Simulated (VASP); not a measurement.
Method: PBE GGA, VASP's PBE PAW potentials (set 64) (plane waves; VASP).

VASP ran on this input.

INCAR:
```
SYSTEM = FeAl
PREC = Accurate; ENCUT = 400; LREAL = .FALSE.
LASPH = .TRUE.
EDIFF = 1E-6; NELM = 100; ALGO = Normal
LMAXMIX = 4
ISMEAR = 1; SIGMA = 0.1
GGA = PE
ISIF = 2
LWAVE = .FALSE.; LCHARG = .FALSE.
```

**KPOINTS**
```
Automatic mesh
0
Gamma
11 12 11
0 0 0
```

File POSCAR:
```
FeAl
2.9102120
  1.0000000000   0.0000000000   0.0000000000
  0.0000000000   0.9801505870   0.0000000000
  0.0000000000   0.0000000000   0.9954604682
Al Fe
1 1
direct
  0.5000000000   0.5000000000   0.5000000000
  0.0093600000   0.0000000000   0.0000000000
```

POTCAR, in this order: Al Fe (PBE.64 set). Program: vasp_std.

What does the run give for the energy per atom (σ→0), pressure, largest force, band gap (on the k-mesh)?

The energy per atom (σ→0) comes out as -6.301 eV/atom and the band gap (on the k-mesh) is none (metal, semimetal or under 0.01 eV). The pressure is -33.7 kbar and the largest force comes out as 0.210 eV/Å.

OSZICAR:
```
...
DAV:   6    -0.167333496740E+02   -0.21583E+01   -0.76813E+01  5146   0.136E+02    0.187E+01
DAV:   7    -0.126445844098E+02    0.40888E+01   -0.38482E+01  5029   0.844E+01    0.251E+00
DAV:   8    -0.126166944607E+02    0.27890E-01   -0.22147E-01  4951   0.567E+00    0.147E+00
DAV:   9    -0.126029745593E+02    0.13720E-01   -0.46130E-02  5405   0.331E+00    0.369E-01
DAV:  10    -0.126025718807E+02    0.40268E-03   -0.91188E-04  5606   0.384E-01    0.155E-01
DAV:  11    -0.126025595753E+02    0.12305E-04   -0.21306E-05  4991   0.476E-02    0.150E-02
DAV:  12    -0.126025588935E+02    0.68174E-06   -0.30180E-06  4546   0.206E-02
   1 F= -.12602559E+02 E0= -.12602463E+02  d E =-.287322E-03
```

The compound is FeAl in the CsCl type structure. The cubic cell is strained to an orthorhombic one and was not relaxed at this level, and atoms are displaced from their ideal sites. The run is not spin-polarised, so no magnetic state was tried. The electron count is odd and the run is not spin-polarised, which forces a metal.
